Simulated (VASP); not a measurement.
Level of theory: PBE GGA, VASP's PBE PAW potentials (set 64) (plane waves; VASP).

A VASP calculation is set up with these files.

### INCAR
```
# general
SYSTEM  = MoS2
PREC    = Accurate
ENCUT   = 300   # plane-wave cut-off (eV)
LREAL   = .FALSE.   # projection in real space or not
LASPH   = .TRUE.

# electronic loop
EDIFF   = 1E-6   # SCF stop (eV)
NELM    = 100   # most electronic steps
ALGO    = Normal
LMAXMIX = 4   # l cut-off of mixed one-centre charges

# smearing
ISMEAR  = 0   # Gaussian
SIGMA   = 0.01   # width (eV)

# functional
GGA     = PE   # PBE

# ions
ISIF    = 2   # forces and stress, cell fixed

# output
LWAVE   = .FALSE.
LCHARG  = .FALSE.
```

**KPOINTS**
```
K-points
0
Gamma
 6 6 2
```

**POSCAR**
```
MoS2
1
    3.2102760000     0.0000000000     0.0000000000
   -1.6051380000     2.7801810000     0.0000000000
    0.0000000000     0.0000000000    13.2811810000
Mo S
2 4
Direct
  0.0000000000   0.0000000000   0.2500000000
  0.0000000000   0.0000000000   0.7500000000
  0.3333330000   0.6666670000   0.3677400000
  0.6666670000   0.3333330000   0.6322600000
  0.6666670000   0.3333330000   0.8677400000
  0.3333330000   0.6666670000   0.1322600000
```

POTCAR, in this order: Mo_sv S (PBE.64 set). Program: vasp_std.

Output

OSZICAR:
```
       N       E                     dE             d eps       ncg     rms          rms(c)
DAV:   1     0.310914609266E+03    0.31091E+03   -0.23113E+04  1060   0.103E+03
DAV:   2    -0.283736799809E+02   -0.33929E+03   -0.33025E+03  1080   0.312E+02
DAV:   3    -0.463888136836E+02   -0.18015E+02   -0.17929E+02  1138   0.630E+01
DAV:   4    -0.467552466330E+02   -0.36643E+00   -0.36573E+00  1077   0.904E+00
DAV:   5    -0.467659063990E+02   -0.10660E-01   -0.10657E-01  1140   0.134E+00    0.317E+01
DAV:   6    -0.444978529673E+02    0.22681E+01   -0.25938E+01   955   0.260E+01    0.132E+01
DAV:   7    -0.439472744455E+02    0.55058E+00   -0.10144E+01   964   0.162E+01    0.762E+00
DAV:   8    -0.436503918643E+02    0.29688E+00   -0.14351E+00  1121   0.648E+00    0.263E+00
DAV:   9    -0.436610339782E+02   -0.10642E-01   -0.16983E-01  1210   0.184E+00    0.125E+00
DAV:  10    -0.436528192017E+02    0.82148E-02   -0.72502E-02  1071   0.143E+00    0.309E-01
DAV:  11    -0.436527414305E+02    0.77771E-04   -0.30851E-03  1098   0.298E-01    0.174E-01
DAV:  12    -0.436526385143E+02    0.10292E-03   -0.85043E-04  1150   0.141E-01    0.548E-02
DAV:  13    -0.436526636885E+02   -0.25174E-04   -0.20404E-04  1128   0.739E-02    0.184E-02
DAV:  14    -0.436526658696E+02   -0.21811E-05   -0.19242E-05  1040   0.250E-02    0.951E-03
DAV:  15    -0.436526673817E+02   -0.15121E-05   -0.38623E-06  1016   0.803E-03    0.343E-03
DAV:  16    -0.436526671078E+02    0.27393E-06   -0.10570E-06   713   0.597E-03
   1 F= -.43652667E+02 E0= -.43652667E+02  d E =-.174990-150
```

**OUTCAR**
```
------------------------ aborting loop because EDIFF is reached ----------------------------------------
  FORCE on cell =-STRESS in cart. coord.  units (eV):
  Direction    XX          YY          ZZ          XY          YZ          ZX
  --------------------------------------------------------------------------------------
  Total       -1.9420467     -1.9420473     -1.0305873     -0.0000000     -0.0000000      0.0000000
  in kB      -26.2493228    -26.2493309    -13.9297475     -0.0000000     -0.0000000      0.0000000
  external PRESSURE =     -22.1428004 kB  Pullay stress =       0.0000000 kB
  volume of cell :      118.54
      direct lattice vectors                 reciprocal lattice vectors
     3.210276000  0.000000000  0.000000000     0.311499697  0.179844406  0.000000000
    -1.605138000  2.780181000  0.000000000     0.000000000  0.359688812  0.000000000
     0.000000000  0.000000000 13.281181000     0.000000000  0.000000000  0.075294509
 POSITION                                       TOTAL-FORCE (eV/Angst)
 -----------------------------------------------------------------------------------
      0.00000      0.00000      3.32030         0.000000     -0.000000     -0.000000
      0.00000      0.00000      9.96089        -0.000000      0.000000     -0.000000
     -0.00000      1.85345      4.88402        -0.000000     -0.000000     -0.201071
      1.60514      0.92673      8.39716        -0.000000      0.000000      0.201071
      1.60514      0.92673     11.52461         0.000000      0.000000     -0.201071
     -0.00000      1.85345      1.75657         0.000000     -0.000000      0.201071
 -----------------------------------------------------------------------------------
    total drift:                                0.000000      0.000000      0.000000
  FREE ENERGIE OF THE ION-ELECTRON SYSTEM (eV)
  ---------------------------------------------------
  free  energy   TOTEN  =       -43.6526671078 eV

  energy  without entropy=      -43.6526671078  energy(sigma->0) =      -43.65266711
```
(Selected blocks of OUTCAR.)

At this cut-off the stress carries a Pulay error, which pulls relaxed volumes low.

The structure comes from a computed database's MoS2 entry; how it stands against other phases isn't given here. The cell was not relaxed at this level.
